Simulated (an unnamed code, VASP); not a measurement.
# PtSe2 in two plane-wave programs

Wanted: the spread between two codes on one cell, functional and k mesh. The start cell is built, not measured: As first built, before any earlier steps moved the atoms: it takes the PtS2 structure with some of its atoms replaced by other elements, volume scaled by an estimate. The cell is taken from a series of runs on this material, whose earlier steps may have relaxed or scaled it; both programs get it as it stands.

Main program and level: unnamed code; plane waves, with VASP 6.6.1 beside it; electric field gradients at RPBE and dielectric response at RPBE.

## Step 1: The starting structure

Symmetry: P-3m1, No. 164, trigonal system. The conventional cell has a = 3.781 Å, b = 3.781 Å, c = 7.483 Å, α = 90.00°, β = 90.00°, γ = 120.00°. Nearest to Pt lie 6 Se at 2.54 Å. Se has 3 Pt at 2.54 Å nearest. As first built, before any earlier steps moved the atoms: sites of the PtS2 structure (space group 164) filled with other elements, volume scaled by an estimate. Farther neighbours and most contacts between anions are not listed.

## Step 2: VASP: electric field gradients, RPBE

Field gradients test the density near the nuclei, where the PAW reconstruction matters most.

Lines of VASP's logs that name or quote its potential files are left out.

INCAR

```
SYSTEM = PtSe2
PREC = Accurate
ENCUT = 520
EDIFF = 1E-06
NELM = 100
ISMEAR = 0
SIGMA = 0.05
LREAL = .FALSE.
ALGO = Normal
GGA = RP
NBANDS = 21
LORBIT = 11
LWAVE = .FALSE.
LCHARG = .FALSE.
KPAR = 2
ISIF = 2
LEFG = .TRUE.
LASPH = .TRUE.
```

POSCAR

```
PtSe2
1.0
    3.7805399774      0.0000000000      0.0000000000
   -1.8902699887      3.2740435079      0.0000000000
    0.0000000000      0.0000000000      7.4831986640
Pt Se
1 2
Direct
    0.0000000000      0.0000000000      0.0000000000
    0.3333333300      0.6666666700      0.1746544517
    0.6666666700      0.3333333300      0.8253455483
```

KPOINTS

```
Automatic mesh
0
Gamma
6 6 3
0 0 0
```

Potentials, in the order of the species: Pt_sv_GW and Se_GW (PBE family, release 64).

Run with:

```sh
mpirun -np 2 vasp_std
```

Numbers of over 12 decimals in the logs are rounded to 6 here.

What it wrote:

```text
[banner, memory and clock lines left out]
running    2 mpi-ranks, on    1 nodes
 distrk:  each k-point on    1 cores,    2 groups
 distr:  one band on    1 cores,    1 groups

 POSCAR found type information on POSCAR PtSe
 POSCAR found :  2 types and       3 ions
|                                                                             |
|               ----> ADVICE to this user running VASP <----                  |
|                                                                             |
|     You enforced a specific xc type in the INCAR file but a different       |
|     [... a line on the potential file left out ...]
|     I HOPE YOU KNOW WHAT YOU ARE DOING!                                     |
|                                                                             |

 LDA part: xc-table for (Slater+PW92), standard interpolation
 POSCAR, INCAR and KPOINTS ok, starting setup
 FFT: planning ... GRIDC
 FFT: planning ... GRID_SOFT
 FFT: planning ... GRID
 WAVECAR not read
 entering main loop
       N       E                     dE             d eps       ncg     rms          rms(c)
DAV:   1     0.164543265832E+03    0.16454E+03   -0.16685E+04   970   0.128E+03
DAV:   2    -0.531875614090E+01   -0.16986E+03   -0.16184E+03   944   0.297E+02
DAV:   3    -0.159013244981E+02   -0.10583E+02   -0.10361E+02   873   0.639E+01
DAV:   4    -0.161580444315E+02   -0.25672E+00   -0.25603E+00   939   0.944E+00
DAV:   5    -0.161623561827E+02   -0.43118E-02   -0.43099E-02   915   0.104E+00    0.526E+01
DAV:   6    -0.137812599118E+02    0.23811E+01   -0.30005E+01   887   0.336E+01    0.444E+01
DAV:   7    -0.131350687125E+02    0.64619E+00   -0.60351E+00   818   0.206E+01    0.205E+01
DAV:   8    -0.130477472349E+02    0.87321E-01   -0.49628E-01   754   0.531E+00    0.276E+00
DAV:   9    -0.130226682037E+02    0.25079E-01   -0.16635E-01   862   0.278E+00    0.286E-01
DAV:  10    -0.130234102123E+02   -0.74201E-03   -0.17637E-02   814   0.106E+00    0.267E-01
DAV:  11    -0.130234821241E+02   -0.71912E-04   -0.31154E-04   883   0.145E-01    0.845E-02
DAV:  12    -0.130235026508E+02   -0.20527E-04   -0.79827E-05   784   0.686E-02    0.434E-02
DAV:  13    -0.130235081701E+02   -0.55194E-05   -0.23309E-05   884   0.333E-02    0.587E-03
DAV:  14    -0.130235090803E+02   -0.91014E-06   -0.24277E-06   683   0.127E-02
ion   1
     0.0000000     0.0000000     0.0000005     0.8082409    -0.0000000     0.0000280
     0.0000674     0.0000000     0.0000005     0.8082410    -0.0000000     0.0000280
     0.0000928     0.0000000     0.0000005     0.8082410    -0.0000000     0.0000280
     0.0001278     0.0000000     0.0000005     0.8082410    -0.0000000     0.0000280
     0.0001760     0.0000000     0.0000005     0.8082411    -0.0000000     0.0000280

     0.0000000    -0.0000000     0.0000090   -79.7661754     0.0000000     0.0023749
     0.0000674    -0.0000000     0.0000090   -79.5743429     0.0000000     0.0023719
     0.0000928    -0.0000000     0.0000090   -79.4820908     0.0000000     0.0023705
     0.0001278    -0.0000000     0.0000090   -79.3409755     0.0000000     0.0023684
     0.0001760    -0.0000000     0.0000090   -79.1260352     0.0000000     0.0023651

ion   2
     0.0000000    -0.0000000    -0.0000000     1.6903917    -0.0000000     0.0000017
     0.0000499    -0.0000000    -0.0000000     1.6903917    -0.0000000     0.0000017
     0.0000687    -0.0000000    -0.0000000     1.6903917    -0.0000000     0.0000017
     0.0000946    -0.0000000    -0.0000000     1.6903917    -0.0000000     0.0000017
     0.0001302    -0.0000000    -0.0000000     1.6903917    -0.0000000     0.0000017

     0.0000000    -0.0000000    -0.0000000    80.5940647    -0.0000000     0.0000729
     0.0000499    -0.0000000    -0.0000000    80.5906153    -0.0000000     0.0000729
     0.0000687    -0.0000000    -0.0000000    80.5886839    -0.0000000     0.0000729
     0.0000946    -0.0000000    -0.0000000    80.5855551    -0.0000000     0.0000729
     0.0001302    -0.0000000    -0.0000000    80.5805119    -0.0000000     0.0000729

ion   3
     0.0000000    -0.0000000    -0.0000000     1.6903917    -0.0000000     0.0000017
     0.0000499    -0.0000000    -0.0000000     1.6903917    -0.0000000     0.0000017
     0.0000687    -0.0000000    -0.0000000     1.6903917    -0.0000000     0.0000017
     0.0000946    -0.0000000    -0.0000000     1.6903917    -0.0000000     0.0000017
     0.0001302    -0.0000000    -0.0000000     1.6903917    -0.0000000     0.0000017

     0.0000000    -0.0000000    -0.0000000    80.5940647    -0.0000000     0.0000729
     0.0000499    -0.0000000    -0.0000000    80.5906153    -0.0000000     0.0000729
     0.0000687    -0.0000000    -0.0000000    80.5886839    -0.0000000     0.0000729
     0.0000946    -0.0000000    -0.0000000    80.5855551    -0.0000000     0.0000729
     0.0001302    -0.0000000    -0.0000000    80.5805119    -0.0000000     0.0000729

   1 F= -.13023509E+02 E0= -.13023509E+02  d E =-.286527E-33
```

Parts of OUTCAR (step 2):

```text
ion  position               nearest neighbor table
   1  0.000  0.000  0.000-   2 2.54   3 2.54   3 2.54   2 2.54   3 2.54   2 2.54
   2  0.333  0.667  0.175-   1 2.54   1 2.54   1 2.54
   3  0.667  0.333  0.825-   1 2.54   1 2.54   1 2.54

  LATTYP: Found a hexagonal cell.
 ALAT       =     3.7805399774
 C/A-ratio  =     1.9793994267

 Subroutine GETGRP returns: Found 12 space group operations
 (whereof 12 operations were pure point group operations)

The static configuration has the point symmetry D_3d.

 Found     17 irreducible k-points:

   k-points           NKPTS =     17   k-points in BZ     NKDIM =     17   number of bands    NBANDS=     21

   dimension x,y,z NGX =    28 NGY =   28 NGZ =   56
   dimension x,y,z NGXF=    56 NGYF=   56 NGZF=  112

   ENCUT  =  520.0 eV  38.22 Ry    6.18 a.u.   7.03  7.03 13.91*2*pi/ulx,y,z

   NELECT =      30.0000    total number of electrons

 k-points in reciprocal lattice and weights: Automatic mesh
   0.00000000  0.00000000  0.00000000       0.009
   0.16666667  0.00000000  0.00000000       0.056
   0.33333333  0.00000000  0.00000000       0.056
   0.50000000  0.00000000  0.00000000       0.028
   0.16666667  0.16666667  0.00000000       0.056
   0.33333333  0.16666667  0.00000000       0.111
   0.33333333  0.33333333  0.00000000       0.019
   0.00000000  0.00000000  0.33333333       0.019
   0.16666667  0.00000000  0.33333333       0.056
[...]
-0.16666667  0.50000000  0.33333333       0.111
   0.33333333  0.33333333  0.33333333       0.037

 average (electrostatic) potential at core
       1 -93.0969       2 -56.6018       3 -56.6018

 E-fermi :   2.0295

 k-point     1 :       0.0000    0.0000    0.0000
  band No.  band energies     occupation
    ...
     11      -1.1490      2.00000
     12       0.3451      2.00000
     13       1.2775      2.00000
     14       1.5230      2.00000
     15       1.5230      2.00000
     16       4.4163      0.00000
     17       4.4163      0.00000
     18       5.8828      0.00000
     19       7.1365      0.00000
     20       9.5047      0.00000
    ...

 k-point     2 :       0.1667    0.0000    0.0000
  band No.  band energies     occupation
    ...
     11      -1.3147      2.00000
     12      -0.3153      2.00000
     13       1.3092      2.00000
     14       1.4461      2.00000
     15       1.5923      2.00000
     16       3.2260      0.00000
     17       4.1342      0.00000
     18       6.9456      0.00000
     19       7.8398      0.00000
     20       8.9363      0.00000
    ...

 k-point     3 :       0.3333    0.0000    0.0000
  band No.  band energies     occupation
    ...
     11      -1.2711      2.00000
     12      -0.6195      2.00000
     13       0.2616      2.00000
     14       0.7023      2.00000
     15       1.0350      2.00000
     16       3.3600      0.00000
     17       4.1064      0.00000
     18       6.6695      0.00000
     19       8.1803      0.00000
     20       9.2825      0.00000
    ...

  Total       -0.2445244     -0.2445243     -0.2156538      0.0000000      0.0000000      0.0000000
  in kB       -4.2296764     -4.2296760     -3.7302853      0.0000000      0.0000000      0.0000000
  external PRESSURE =      -4.0632126 kB  Pullay stress =       0.0000000 kB

  energy-cutoff  :      520.00
  volume of cell :       92.62
      direct lattice vectors                 reciprocal lattice vectors
     3.780539977  0.000000000  0.000000000     0.264512479  0.152716358  0.000000000
    -1.890269989  3.274043508  0.000000000     0.000000000  0.305432716  0.000000000
     0.000000000  0.000000000  7.483198664     0.000000000  0.000000000  0.133632694

 POSITION                                       TOTAL-FORCE (eV/Angst)
 -----------------------------------------------------------------------------------
      0.00000      0.00000      0.00000        -0.000000      0.000000      0.000000
     -0.00000      2.18270      1.30697         0.000000      0.000000      0.004963
      1.89027      1.09135      6.17622        -0.000000      0.000000     -0.004963
 -----------------------------------------------------------------------------------
    total drift:                               -0.000000     -0.000000     -0.000000

  FREE ENERGIE OF THE ION-ELECTRON SYSTEM (eV)
  ---------------------------------------------------
  free  energy   TOTEN  =       -13.0235090803 eV

  energy  without entropy=      -13.0235090803  energy(sigma->0) =      -13.02350908

 Electric field gradients after diagonalization (V/A^2)
 (convention: |V_zz| > |V_xx| > |V_yy|)
----------------------------------------------------------------------
 ion       V_xx      V_yy      V_zz     asymmetry (V_yy - V_xx)/ V_zz
----------------------------------------------------------------------
   1     -50.271   -50.266   100.537       0.000
   2      50.725    50.724  -101.449       0.000
   3      50.725    50.724  -101.449       0.000
----------------------------------------------------------------------

 total charge
# of ion       s       p       d       f       tot
--------------------------------------------------
    1        4.196   6.102   7.405   0.021  17.724
    2        1.468   2.204   0.052   0.000   3.724
    3        1.468   2.204   0.052   0.000   3.724
--------------------------------------------------
tot          7.131  10.510   7.510   0.021  25.173

[... 3 further parts left out ...]
```

The run ends at a pressure of -0.41 GPa, with forces up to 0.0050 eV/Å.

## Step 3: unnamed code: electric field gradients, RPBE

The unnamed code runs on its default PAW (the set named soft_2) files.

The same cell, functional, mesh and smearing now go to the unnamed code, which takes its cutoff from its data sets.

input.yaml

```yaml
crystal:
  lattice:
    - [3.7805399774, 0.0, 0.0]
    - [-1.8902699887, 3.2740435079, 0.0]
    - [0.0, 0.0, 7.483198664]
  atoms:
    - { symbol: Pt, position: [0.0, 0.0, 0.0] }
    - { symbol: Se, position: [0.33333333, 0.66666667, 0.1746544517] }
    - { symbol: Se, position: [0.66666667, 0.33333333, 0.8253455483] }
hamiltonian:
  xc: rpbe
  pseudopotentials: { kind: paw }
kpoints:
  mp_grid: { grid: [6, 6, 3] }
scf:
  occupations: { method: gaussian, width: 0.05 }
  n_extra_bands: 4
output:
  forces: true
  stress: true
  eigenvalues: true
  efg: {}
```

Run with:

```sh
dft run input.yaml --threads 2 --pin off --max-ram 4608MiB --backend cpu --events-out ev --progress --plain --runs-dir out
```

What it wrote:

```text
scf.n_extra_bands = 4 over 25 filled bands (N_el = 50.0): the run solves 29 bands
Pt: output.efg is read without spin–orbit coupling, which moves field gradients at and beside such atoms by some per cent and up to a factor of two; PAW files take it under magnetization.noncollinear and magnetization.spin_orbit
Engine: dft, aarch64-unknown-linux-gnu
Pseudopotentials: kind: paw
Pseudopotential: Pt, paw, valence charge 18, recommended cutoff 420 eV (normal), Pt.paw
Pseudopotential: Se, paw, valence charge 16, recommended cutoff 420 eV (normal), Se.paw
Functional definition: RPBE
  parameter kappa = 0.804
  parameter beta = 0.066725
  exchange = rpbe_x(kappa = kappa, mu = beta*pi^2/3)
  correlation = pbe_c(beta = beta)
Crystal: 3 atoms, lattice volume = 92.624 Å³
Basis set: ecut = 420 eV, 1801 PW (Γ), exchange–correlation on 54×54×108 points (8 copies of the dense FFT grid, shifted against one another)
Bands: 29, of which v1, the nominal top of the filled ones, is band 25 counted from 1 (24 counted from 0)
Symmetry: 12 space group operations
Space group: P-3m1 (ITA 164), of the structure as read, at distance tolerance 4.5e-5 Å
k-points: 17 of 108
Non-local potential: Pt, projectors of the file, l = 0: 3, l = 1: 2, l = 2: 2, l = 3: 1
Non-local potential: Se, projectors of the file, l = 0: 2, l = 1: 2, l = 2: 3, l = 3: 1
PAW form: soft (Blöchl's): semilocal exchange-correlation on the pseudo side does not see the compensation charge
PAW frozen core: Pt, regenerated for the run's functional, and the local potential with it (the file was generated under x = pbe(κ = 0.804, μ = 0.219515), c = pbe(β = 0.066725))
PAW frozen core: Se, regenerated for the run's functional, and the local potential with it (the file was generated under x = pbe(κ = 0.804, μ = 0.219515), c = pbe(β = 0.066725))
PAW one-centre angular grid: Pt, 590 points (default); XC on 64 Gauss nodes
PAW one-centre angular grid: Se, 590 points (default); XC on 64 Gauss nodes
Initial density: superposition of atomic densities (neutral atoms: chi_scale 0, normalization atom), corrected by the library's trained network
Initial wavefunctions: pseudopotential atomic-orbital guess
Functional: x = rpbe, c = pbe(β = 0.066725)
SCF iter   1: F=—  HF=-23488.296819 eV  |F-HF|=—  |Δ(HF+E_count)|=         —  Δρ=2.68e-3  dr2=4.79e-3  ethr=1.77e-3  ⟨swp⟩=6.1  Hψ=1952  notcnv=0
preconditioner: auto → Resta (q_TF=auto, 2.462 Å⁻¹)  ε∞=5.3  [insulator: Δε(μ)=1.580 eV  Ē_g=8.692 eV  σ=0.050 eV  W_gap=1.00  n_scr=22 (ndim 8)  ℏωp=18.1 eV  f_vac=0.328  D(μ)=0.00/eV (n_scr^D=0)  ε∞_Penn≈5.3]
SCF iter   2: F=—  HF=-23488.297620 eV  |F-HF|=—  |Δ(HF+E_count)|=   8.01e-4  Δρ=1.52e-3  dr2=1.71e-3  ethr=9.58e-6  ⟨swp⟩=2.0  Hψ=883  notcnv=0
SCF iter   3: F=—  HF=-23488.298218 eV  |F-HF|=—  |Δ(HF+E_count)|=   5.97e-4  Δρ=6.87e-4  dr2=6.99e-4  ethr=3.43e-6  ⟨swp⟩=2.0  Hψ=745  notcnv=0
SCF iter   4: F=—  HF=-23488.298173 eV  |F-HF|=—  |Δ(HF+E_count)|=   4.47e-5  Δρ=1.87e-4  dr2=3.91e-5  ethr=1.40e-6  ⟨swp⟩=2.1  Hψ=635  notcnv=0
SCF iter   5: F=—  HF=-23488.298212 eV  |F-HF|=—  |Δ(HF+E_count)|=   3.86e-5  Δρ=7.95e-5  dr2=7.49e-6  ethr=7.83e-8  ⟨swp⟩=2.0  Hψ=666  notcnv=0
SCF iter   6: F=—  HF=-23488.298227 eV  |F-HF|=—  |Δ(HF+E_count)|=   1.52e-5  Δρ=2.06e-5  dr2=6.40e-7  ethr=1.50e-8  ⟨swp⟩=2.0  Hψ=680  notcnv=0
SCF iter   7: F=-23488.298227 eV  HF=-23488.298228 eV  |F-HF|=6.59e-8  |Δ(HF+E_count)|=   7.63e-7  Δρ=7.02e-6  dr2=8.89e-8  ethr=2.00e-10  ⟨swp⟩=3.2  Hψ=2268  notcnv=0
SCF 1 converged in 7 iterations: F = -23488.298227 eV  dr2 = 8.89e-8
  greatest PAW one-centre occupation: 1.000 electrons in one spin orbital (limit 2), on the Pt atom at site 0 (counted from 0), in its partial waves of l = 0
SCF converged after 7 iterations
Free energy (F): -23488.298227 eV
Harris-Foulkes:  -23488.298228 eV  (|F-HF|=6.59e-8)
Internal energy: -23488.298227 eV  (E = F + TS)
E sigma→0 (E₀):  -23488.298227 eV
Fermi energy:    6.931250 eV
--- Per-component energies (eV) ---
  E_band       = -1252.849718
  E_kinetic    = 870.991840
  E_local      = -11361.861783  (includes V_loc(G=0)·N_el)
  E_nonlocal   = -994.900081
  E_hartree    = 5289.123804
  E_xc         = -469.606169
  E_vxc        = -497.255840  (∫ρ·V_xc dr)
  E_paw        = -13302.176534  (= ΣΔE_a)
  E_vpaw       = 151.911635  (= ΣTr[D̂ρ^β])
  E_aug_tail   = -0.000996  (compensation charges beyond the density's cutoff)
  E_ewald      = -3519.281790
  E_core_change = -0.586519  (= ΣΔE_core)
  E_smearing   = -0.000000  (= −TS)
  E_closure    = -0.000000  (closes the sum)
  Σ components = -23488.298227   (vs F -23488.298227, Δ=0.00e0)
--- Forces (eV/Å), atoms counted from 1 ---
  atom   1  Pt     0.00000000    -0.00000000     0.00000000
  atom   2  Se     0.00000000     0.00000000    -0.00198732
  atom   3  Se     0.00000000    -0.00000000     0.00198732
  max |Σ_I F_I| component: 4.05e-18 eV/Å
--- Stress (GPa, compression-positive) ---
        0.026826       0.000000      -0.000000
        0.000000       0.026826       0.000000
       -0.000000       0.000000       0.091120
  P = ⅓ Tr σ = 0.0483 GPa (0.483 kbar)
--- PAW observables at the nuclei: V_zz in 10²¹ V/m², potentials from the cell's mean, atoms counted from 1 ---
  atom   1  Pt V_zz =    +6.343817   η = 0.0000   by run symmetry: allowed
            electrostatic potential = -16107.678304 V   contact ρ = none
  atom   2  Se V_zz =   -10.203595   η = 0.0000   by run symmetry: allowed
            electrostatic potential = -4708.293913 V   contact ρ = none
  atom   3  Se V_zz =   -10.203595   η = 0.0000   by run symmetry: allowed
            electrostatic potential = -4708.293913 V   contact ρ = none
--- Band table (eV; the first three rows and the last of 17) ---
  k-point 0: bands = [... 21 lower, 4.8827, 5.8188, 6.0589, 6.0589, 8.9583, 8.9583, 10.4315, 11.6814]
  k-point 1: bands = [... 21 lower, 4.9461, 5.5220, 6.0560, 6.0560, 8.9662, 8.9662, 11.1827, 11.7019]
  k-point 2: bands = [... 21 lower, 4.2226, 5.8495, 5.9834, 6.1303, 7.7721, 8.6760, 11.4900, 12.3842]
  k-point 16: bands = [... 21 lower, 3.6908, 4.0120, 5.1477, 5.1477, 7.9354, 7.9354, 12.2595, 14.0610]
```

Run time: 3.4 s. Hardware: 2 threads of Arm Neoverse V1, shared host; peak memory 0.49 GiB.

In the SCF lines HF is the Harris–Foulkes energy and dr2 the Hartree energy of the density residual, in eV; the loop may stop once dr2 is under the threshold and the program's other checks hold. Hψ counts applications of the Hamiltonian.

The run ends at a pressure of 0.05 GPa, with forces up to 0.0020 eV/Å.

## Step 4: Comparison

Known differences besides the PAW data sets themselves: the data sets hold 50 valence electrons in the unnamed code (default PAW (the set named soft_2) files) and 30 in VASP; the cutoff is 420 eV in the unnamed code and 520 eV in VASP; the unnamed code makes its cores anew for this functional, VASP keeps those of its PBE data sets; the unnamed code adds the response of the frozen cores to the gradients, VASP leaves it out. Total energies have different zeros and are not compared.

Compared:

```csv
quantity,unnamed code,VASP,difference
pressure (GPa),0.05,-0.41,+0.45
gap on the k mesh (eV),1.571,1.563,+0.008
Vzz at Pt1 (V/Å²),63.4,100.5,-37.1
Vzz at Se2 (V/Å²),-102.0,-101.4,-0.6
Vzz at Se3 (V/Å²),-102.0,-101.4,-0.6
```

At this near-relaxed geometry the largest component of a force difference is 7 meV/Å.

(Continued in part 2 of 2.)

[Lines on the potential files, build, host, timing and source positions are cut from VASP's logs without a mark.]

[Logs are printed without paths, hosts, clocks, repeated set-up lines and the standing remarks that a program may print on its own settings, such as how far it seeks lower states.]

[Hosts, paths, dates, database ids (printed as entryN), source tags and the programs' standing remarks are cut or masked in the printed files.]
